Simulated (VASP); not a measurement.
# LiCaSc with LDA: from relaxation to properties, part 2 of 5

Wanted: the relaxed cell of LiCaSc and its properties. The cell is invented: other elements were put on sites of a known structure type. It may not be a known or stable phase. The atoms of the start are displaced at random from the sites of a P-6m2 cell.

VASP 6.6.1; LDA; plane waves and PAW (Li_sv, Ca_sv, Sc_sv); invented cell.

Still holding for the runs below: The k-mesh is coarse for a metal.

So far. Step 2 (Relaxing cell and atoms (LDA)): It ends with a largest force of 0.008 eV/Å and a pressure of 0.03 GPa.

### 3. Second relaxation

A relaxation keeps the plane waves of the cell it began with, so it is repeated from the new cell, on a basis made for it. The mesh changes with the cell too.

INCAR reads:

```
SYSTEM = LiCaSc
PREC = Accurate
ENCUT = 650
EDIFF = 1E-06
NELM = 100
ISMEAR = 1
SIGMA = 0.2
LREAL = .FALSE.
ALGO = Normal
GGA = CA
LORBIT = 11
LWAVE = .FALSE.
LCHARG = .FALSE.
IBRION = 2
NSW = 60
ISIF = 3
EDIFFG = -0.01
```

POSCAR reads:

```
LiCaSc
1.0
    2.9886786700      0.0000000000      0.0000000000
    0.0000000000      2.6848365500      4.6444660800
    0.0000000000     -2.6848365500      4.6444660800
Li Ca Sc
1 1 1
Direct
    0.5000000000      0.9972952240      0.9972952240
    0.0000000000      0.6632535740      0.6632535740
    0.0000000000      0.3297559190      0.3297559190
```

KPOINTS reads:

```
Automatic mesh
0
Gamma
8 5 5
0 0 0
```

PAW data sets: Li_sv, Ca_sv and Sc_sv (LDA family, release 64).

The cell reached was symmetrised within 0.01 Å before this step, which raises the operations from 1 to 4, which the run then keeps.

On the command line:

```sh
$ mpirun -np 1 vasp_std
```

The program printed:

```text
[... set-up lines as in an earlier step ...]
 entering main loop
       N       E                     dE             d eps       ncg     rms          rms(c)
DAV:   1     0.328611808942E+03    0.32861E+03   -0.13426E+04  1440   0.177E+03
DAV:   2     0.971573085432E+01   -0.31890E+03   -0.31631E+03  1744   0.523E+02
DAV:   3    -0.883936470047E+01   -0.18555E+02   -0.18274E+02  2576   0.134E+02
DAV:   4    -0.114699654162E+02   -0.26306E+01   -0.26225E+01  2520   0.289E+01
DAV:   5    -0.117247058312E+02   -0.25474E+00   -0.25464E+00  2136   0.971E+00    0.631E+00
DAV:   6    -0.102640193372E+02    0.14607E+01   -0.21201E+01  2200   0.273E+01    0.396E+00
DAV:   7    -0.993067310618E+01    0.33335E+00   -0.35327E+00  2568   0.129E+01    0.186E+00
DAV:   8    -0.990091933463E+01    0.29754E-01   -0.10139E+00  2112   0.763E+00    0.126E+00
DAV:   9    -0.986308274162E+01    0.37837E-01   -0.39963E-01  2128   0.454E+00    0.259E-01
DAV:  10    -0.986161724287E+01    0.14655E-02   -0.18381E-02  2464   0.864E-01    0.774E-02
DAV:  11    -0.986160130314E+01    0.15940E-04   -0.31852E-03  2152   0.376E-01    0.719E-02
DAV:  12    -0.986147622858E+01    0.12507E-03   -0.87527E-04  2032   0.219E-01    0.112E-02
DAV:  13    -0.986147729405E+01   -0.10655E-05   -0.18596E-05  2600   0.302E-02    0.428E-03
DAV:  14    -0.986147701120E+01    0.28284E-06   -0.12310E-06  1104   0.875E-03
   1 F= -.98614770E+01 E0= -.98608349E+01  d E =-.986148E+01
 curvature:   0.00 expect dE= 0.000E+00 dE for cont linesearch  0.000E+00
 trial: gam= 0.00000 g(F)=  0.508E-05 g(S)=  0.475E-02 ort = 0.000E+00 (trialstep = 0.100E+01)
 search vector abs. value=  0.475E-02
 bond charge predicted
       N       E                     dE             d eps       ncg     rms          rms(c)
DAV:   1    -0.991220022951E+01   -0.50723E-01   -0.12028E+00  2176   0.166E+01    0.142E+00
DAV:   2    -0.988678218686E+01    0.25418E-01   -0.61210E-01  2440   0.634E+00    0.853E-01
DAV:   3    -0.986612025201E+01    0.20662E-01   -0.16736E-01  2200   0.228E+00    0.344E-01
DAV:   4    -0.986459409047E+01    0.15262E-02   -0.13125E-02  2664   0.943E-01    0.121E-01
DAV:   5    -0.986474138837E+01   -0.14730E-03   -0.12260E-03  2000   0.215E-01    0.730E-02
DAV:   6    -0.986487990878E+01   -0.13852E-03   -0.47469E-04  2696   0.124E-01    0.258E-02
DAV:   7    -0.986488862765E+01   -0.87189E-05   -0.39496E-05  1880   0.425E-02    0.982E-03
DAV:   8    -0.986488892013E+01   -0.29248E-06   -0.36115E-06  1720   0.142E-02
   2 F= -.98648889E+01 E0= -.98645966E+01  d E =-.341191E-02
 trial-energy change:   -0.003412  1 .order   -0.003431   -0.004751   -0.002110
 step:   1.8671(harm=  1.7986)  dis= 0.00050  next Energy=    -9.865791 (dE=-0.431E-02)
 bond charge predicted
       N       E                     dE             d eps       ncg     rms          rms(c)
DAV:   1    -0.990104069979E+01   -0.36152E-01   -0.89661E-01  2176   0.143E+01    0.122E+00
DAV:   2    -0.988237858251E+01    0.18662E-01   -0.46034E-01  2408   0.545E+00    0.745E-01
DAV:   3    -0.986668071325E+01    0.15698E-01   -0.12889E-01  2224   0.200E+00    0.299E-01
DAV:   4    -0.986551193833E+01    0.11688E-02   -0.98551E-03  2656   0.821E-01    0.103E-01
DAV:   5    -0.986562212045E+01   -0.11018E-03   -0.95681E-04  1984   0.191E-01    0.618E-02
DAV:   6    -0.986572457359E+01   -0.10245E-03   -0.36927E-04  2728   0.108E-01    0.235E-02
DAV:   7    -0.986573058984E+01   -0.60162E-05   -0.26171E-05  1808   0.365E-02    0.831E-03
DAV:   8    -0.986573079925E+01   -0.20942E-06   -0.28069E-06  1688   0.126E-02
   3 F= -.98657308E+01 E0= -.98656885E+01  d E =-.425379E-02
 curvature:  -0.89 expect dE=-0.111E-04 dE for cont linesearch -0.458E-05
 trial: gam= 0.00000 g(F)=  0.266E-05 g(S)=  0.981E-05 ort =-0.156E-03 (trialstep = 0.117E+01)
 search vector abs. value=  0.125E-04
 reached required accuracy - stopping structural energy minimisation
```

It took 2.8 min on 1 MPI rank of Intel Xeon Platinum 8375C at 2.90GHz (Ice Lake), shared host; peak memory 0.26 GiB.

OUTCAR, selected parts (step 3):

```text
  LATTYP: Found a base centered orthorhombic cell.
 ALAT       =     5.3696731000
 B/A-ratio  =     1.7298878325
 C/A-ratio  =     0.5565848450

 Subroutine GETGRP returns: Found  4 space group operations
 (whereof  4 operations were pure point group operations)

The static configuration has the point symmetry C_2v.

 Found     45 irreducible k-points:

   k-points           NKPTS =     45   k-points in BZ     NKDIM =     45   number of bands    NBANDS=     16

   dimension x,y,z NGX =    28 NGY =   48 NGZ =   48
   dimension x,y,z NGXF=    56 NGYF=   96 NGZF=   96

   ENCUT  =  650.0 eV  47.77 Ry    6.91 a.u.   6.21 11.15 11.15*2*pi/ulx,y,z

   NELECT =      24.0000    total number of electrons

 E-fermi :   2.4098

 k-point     1 :       0.0000    0.0000    0.0000
  band No.  band energies     occupation
    ...
      9     -19.3346      2.00000
     10      -1.8877      2.00000
     11       2.1375      2.06613
     12       2.1448      2.06821
     13       2.1726      2.07043
     14       3.1422     -0.00000
     15       3.1450     -0.00000
     16       3.2264     -0.00000

 k-point     2 :       0.1250    0.0000    0.0000
  band No.  band energies     occupation
    ...
      9     -19.4689      2.00000
     10      -1.5931      2.00000
     11       2.2894      1.84211
     12       2.2963      1.80991
     13       2.4714      0.50565
     14       3.0592     -0.00004
     15       3.0608     -0.00004
     16       3.6919     -0.00000

  Total       -0.0166527     -0.0109722     -0.0145761      0.0000000      0.0000000      0.0000000
  in kB       -0.3497612     -0.2304517     -0.3061457      0.0000000      0.0000000      0.0000000
  external PRESSURE =      -0.2954529 kB  Pullay stress =       0.0000000 kB

  energy-cutoff  :      650.00
  volume of cell :       76.28
      direct lattice vectors                 reciprocal lattice vectors
     2.989383033  0.000000000  0.000000000     0.334517186  0.000000000  0.000000000
     0.000000000  2.716052508  4.697590484     0.000000000  0.184090697  0.106437545
     0.000000000 -2.716052508  4.697590484     0.000000000 -0.184090697  0.106437545

 POSITION                                       TOTAL-FORCE (eV/Angst)
 -----------------------------------------------------------------------------------
      1.49469      0.00000      9.36902         0.000000      0.000000     -0.005960
      0.00000      0.00000      6.23189         0.000000      0.000000      0.003965
      0.00000      0.00000      3.09836         0.000000      0.000000      0.001995
 -----------------------------------------------------------------------------------
    total drift:                               -0.000000     -0.000000     -0.000062

  FREE ENERGIE OF THE ION-ELECTRON SYSTEM (eV)
  ---------------------------------------------------
  free  energy   TOTEN  =        -9.8657307993 eV

  energy  without entropy=       -9.8656038952  energy(sigma->0) =       -9.86568850

 total charge
# of ion       s       p       d       tot
------------------------------------------
    1        2.030   0.056   0.000   2.086
    2        2.100   5.821   0.305   8.226
    3        2.291   6.057   1.047   9.395
--------------------------------------------------
tot          6.421  11.934   1.353  19.708

[... 1 part as in an earlier step ...]

[... 7 further parts left out ...]
```

CONTCAR:

```
LiCaSc
   1.00000000000000
     2.9893830329309217    0.0000000000000000    0.0000000000000000
     0.0000000000000000    2.7160525076718276    4.6975904837079687
     0.0000000000000000   -2.7160525076718276    4.6975904837079687
  Li              Ca              Sc
     1     1     1
Direct
     0.5000000000000000    0.9972157744226378    0.9972157744226378
     0.0000000000000000    0.6633069063279600    0.6633069063279600
     0.0000000000000000    0.3297820362494031    0.3297820362494031
```

The run keeps the 4 symmetry operations of its start, so it cannot find a distortion of lower symmetry.

Step by step:

| step | energy less that of the first step (eV) | largest force (eV/Å) | pressure (GPa) | volume (Å³) |
| --- | --- | --- | --- | --- |
| 1 | 0.0000 | 0.0082 | 0.56 | 74.54 |
| 2 | -0.0034 | 0.0070 | 0.24 | 75.47 |
| 3 | -0.0043 | 0.0060 | -0.03 | 76.28 |

| conventional cell, symmetrised | before | after | change |
| --- | --- | --- | --- |
| a (Å) | 2.989 | 2.989 | +0.0 % |
| b (Å) | 5.370 | 5.432 | +1.2 % |
| c (Å) | 9.289 | 9.395 | +1.1 % |
| volume (Å³/atom) | 24.85 | 25.43 | +2.3 % |

The relaxed structure:

```xyz
3
Lattice="2.9894 0.0000 0.0000 0.0000 2.7161 4.6976 0.0000 -2.7161 4.6976" Properties=species:S:1:pos:R:3 pbc="T T T"
Li    1.4947    0.0000    9.3690
Ca    0.0000    0.0000    6.2319
Sc    0.0000    0.0000    3.0984
```

Numbers from this step:

| Item | Value |
| --- | --- |
| irreducible k-points | 45 |
| symmetry operations | 4 |
| free energy (TOTEN) | -9.866 eV |
| Fermi energy | 2.410 eV |
| pressure | -0.02955 GPa |
| SCF cycles over all ionic steps | 30 |

It ends with a largest force of 0.006 eV/Å and a pressure of -0.03 GPa.

### 4. Single point with fields (LDA)

The relaxed cell gets a fresh self-consistent run, on a basis set for its own volume, to fix the density and to check the remaining stress.

INCAR: that of step 3 with these lines changed.

```diff
@@ -12,6 +12,5 @@
 LWAVE = .FALSE.
-LCHARG = .FALSE.
-IBRION = 2
-NSW = 60
-ISIF = 3
-EDIFFG = -0.01
+LCHARG = .TRUE.
+ISIF = 2
+LELF = .TRUE.
+LVHAR = .TRUE.
```

POSCAR reads:

```
LiCaSc
1.0
    2.9893830329      0.0000000000      0.0000000000
    0.0000000000      2.7160525077      4.6975904837
    0.0000000000     -2.7160525077      4.6975904837
Li Ca Sc
1 1 1
Direct
    0.5000000000      0.9972157744      0.9972157744
    0.0000000000      0.6633069063      0.6633069063
    0.0000000000      0.3297820362      0.3297820362
```

KPOINTS is that of step 3.

On the command line:

```sh
$ mpirun -np 1 vasp_std
```

The program printed:

```text
[... set-up lines as in an earlier step ...]
 entering main loop
       N       E                     dE             d eps       ncg     rms          rms(c)
DAV:   1     0.328987531831E+03    0.32899E+03   -0.13397E+04  1440   0.176E+03
DAV:   2     0.849975158984E+01   -0.32049E+03   -0.31795E+03  1880   0.526E+02
DAV:   3    -0.906408477523E+01   -0.17564E+02   -0.17427E+02  2536   0.133E+02
DAV:   4    -0.115056738457E+02   -0.24416E+01   -0.24359E+01  2520   0.276E+01
DAV:   5    -0.117309959457E+02   -0.22532E+00   -0.22522E+00  2128   0.919E+00    0.628E+00
DAV:   6    -0.103105843957E+02    0.14204E+01   -0.22128E+01  2192   0.270E+01    0.415E+00
DAV:   7    -0.993844759043E+01    0.37214E+00   -0.38955E+00  2520   0.134E+01    0.190E+00
DAV:   8    -0.989933783927E+01    0.39110E-01   -0.94930E-01  2112   0.744E+00    0.115E+00
DAV:   9    -0.986793112331E+01    0.31407E-01   -0.33739E-01  2144   0.411E+00    0.256E-01
DAV:  10    -0.986667811146E+01    0.12530E-02   -0.21106E-02  2504   0.904E-01    0.982E-02
DAV:  11    -0.986652382220E+01    0.15429E-03   -0.53682E-03  2144   0.461E-01    0.752E-02
DAV:  12    -0.986638625574E+01    0.13757E-03   -0.10777E-03  2088   0.238E-01    0.116E-02
DAV:  13    -0.986638734073E+01   -0.10850E-05   -0.17945E-05  2432   0.320E-02    0.376E-03
DAV:  14    -0.986638707537E+01    0.26536E-06   -0.10347E-06  1408   0.818E-03
   1 F= -.98663871E+01 E0= -.98663456E+01  d E =-.124399E-03
```

It took 71 s on 1 MPI rank; peak memory 0.26 GiB.

OUTCAR, selected parts (step 4):

```text
  LATTYP: Found a base centered orthorhombic cell.
 ALAT       =     5.4321050154
 B/A-ratio  =     1.7295654154
 C/A-ratio  =     0.5503176070

The static configuration has the point symmetry C_2v.

 Found     45 irreducible k-points:

   ENCUT  =  650.0 eV  47.77 Ry    6.91 a.u.   6.21 11.28 11.28*2*pi/ulx,y,z

   NELECT =      24.0000    total number of electrons

 E-fermi :   2.4098

 k-point     1 :       0.0000    0.0000    0.0000
  band No.  band energies     occupation
    ...
      9     -19.3354      2.00000
     10      -1.8879      2.00000
     11       2.1374      2.06615
     12       2.1448      2.06822
     13       2.1724      2.07044
     14       3.1421     -0.00000
     15       3.1448     -0.00000
     16       3.2259     -0.00000

 k-point     2 :       0.1250    0.0000    0.0000
  band No.  band energies     occupation
    ...
      9     -19.4696      2.00000
     10      -1.5932      2.00000
     11       2.2893      1.84188
     12       2.2963      1.80966
     13       2.4712      0.50620
     14       3.0591     -0.00004
     15       3.0606     -0.00004
     16       3.6915     -0.00000

  Total       -0.0171439     -0.0080558     -0.0116390      0.0000000      0.0000000      0.0000000
  in kB       -0.3600775     -0.1691969     -0.2444573      0.0000000      0.0000000      0.0000000
  external PRESSURE =      -0.2579105 kB  Pullay stress =       0.0000000 kB

 POSITION                                       TOTAL-FORCE (eV/Angst)
 -----------------------------------------------------------------------------------
      1.49469      0.00000      9.36902         0.000000      0.000000     -0.005954
      0.00000      0.00000      6.23189         0.000000      0.000000      0.003943
      0.00000      0.00000      3.09836         0.000000      0.000000      0.002011
 -----------------------------------------------------------------------------------
    total drift:                               -0.000000     -0.000000     -0.000016

  FREE ENERGIE OF THE ION-ELECTRON SYSTEM (eV)
  ---------------------------------------------------
  free  energy   TOTEN  =        -9.8663870754 eV

  energy  without entropy=       -9.8662626760  energy(sigma->0) =       -9.86634561

[... 5 parts as in an earlier step ...]

[... 7 further parts left out ...]
```

This step gave:

```
SCF cycles : 14
pressure   : -0.02579 GPa
```

Valence electrons inside each PAW sphere by angular momentum. Sphere charges, by row:

| atom | s (e) | p (e) | d (e) | tot (e) |
| --- | --- | --- | --- | --- |
| Li1 | 2.03 | 0.056 | 0 | 2.086 |
| Ca2 | 2.1 | 5.821 | 0.305 | 8.226 |
| Sc3 | 2.291 | 6.057 | 1.047 | 9.395 |

Electrostatic potential energy in the bc plane at fractional x = 0.000, with atoms of Ca and Sc within 0.2 Å of it. With pseudopotentials it is smooth inside the atoms' cores, unlike the true potential.

Values in eV, 15 rows by 15 columns, each cell a mean:
```
  2   2   2   3   2   1  -1  -3  -3  -2   0   2   3   3   2
  2   2   3   3   2   0  -3  -7  -9  -8  -4  -1   2   2   3
  3   3   3   3   2   0  -5 -13 -20 -20 -15  -6  -1   2   3
  2   3   3   2   2   0  -5 -15 -26 -30 -27 -17  -6  -1   2
  1   2   1   1   1   0  -3 -12 -25 -31 -31 -27 -15  -4   0
  0  -1  -2  -2  -1   0  -2  -7 -19 -29 -31 -30 -20  -8  -2
 -2  -4  -7  -9  -8  -4  -2  -3  -9 -19 -25 -26 -20  -9  -3
 -3  -6 -14 -20 -20 -15  -7  -3  -3  -7 -12 -15 -13  -7  -3
 -2  -6 -16 -26 -29 -27 -19  -7  -2  -2  -3  -5  -5  -3  -1
  0  -3 -13 -25 -31 -31 -27 -15  -4   0   0   0   0   0   1
  2  -1  -7 -19 -28 -31 -29 -20  -8  -1   1   2   2   2   2
  3   2  -1  -8 -19 -25 -26 -20  -9  -2   1   2   3   3   3
  3   3   1  -1  -7 -13 -16 -14  -7  -2   1   3   3   3   2
  2   3   3   2  -1  -3  -6  -6  -4  -1   2   3   3   2   2
  2   2   3   3   2   0  -2  -3  -2   0   1   2   3   2   2
```
Columns run along b (5.4 Å; values clipped at the 3rd and 97th percentile), rows up along c (5.4 Å). Atoms in or near the plane, at fractional coordinates: Ca at (0.66, 0.66), Sc at (0.33, 0.33).

ELF in the bc plane at fractional x = 0.000, with atoms of Ca and Sc within 0.2 Å of it. It is the smooth field of the valence electrons, not physical close to the nuclei.

Ten even steps from '_' (0.06) to '@' (0.84), each cell a mean:
```
====++++==..________..--++++==
++++++++--____..::::____::==++
++++++++--____++####++..__::++
++++++++==..__**%%%%%%**..__--
----------..__==%%####%%++__..
....____....__..**%%##%%##::__
______....______::**%%%%##::__
____--****==______..==**++..__
____==%%@@%%++________________
..__--%%@@@@%%==__......____..
--....++@@@@@@**....--==----==
++--__..++%%%%**..__--++++++++
++++--__..--==--____--++++++++
==++++--..________..--++++++==
====++++--..______..--++++++==
```
Columns run along b (5.4 Å), rows up along c (5.4 Å). Atoms in or near the plane, at fractional coordinates: Ca at (0.66, 0.66), Sc at (0.33, 0.33).

Valence density in the bc plane at fractional x = 0.000, with atoms of Ca and Sc within 0.2 Å of it. It is the smooth field of the valence electrons, not physical close to the nuclei.

Ten even steps from '_' (0.0 e/Å³) to '@' (8.4 e/Å³), each cell a mean:
```
______________________________
______________________________
________________......________
________________--++==..______
________________--####==..____
________________..++##++..____
__________________..----..____
______....____________________
____..==**==..________________
______--@@@@==________________
______..++@@**..______________
________..--==..______________
____________..________________
______________________________
______________________________
```
Columns run along b (5.4 Å), rows up along c (5.4 Å). Atoms in or near the plane, at fractional coordinates: Ca at (0.66, 0.66), Sc at (0.33, 0.33).

In this run the pressure is -0.03 GPa, small enough to go on.

(Continued in part 3 of 5.)

[Lines on the potential files, build, host, timing and source positions are cut from VASP's logs without a mark.]

[Logs are printed without paths, hosts, clocks, repeated set-up lines and the standing remarks that a program may print on its own settings, such as how far it seeks lower states.]

[Hosts, paths, dates, database ids (printed as entryN), source tags and the programs' standing remarks are cut or masked in the printed files.]

[A measured line is paired with the nearest computed mode of its activity, which favours agreement.]

[In band tables of VASP the shares of atoms and orbitals are scaled to a sum of 1 inside the atoms' spheres.]
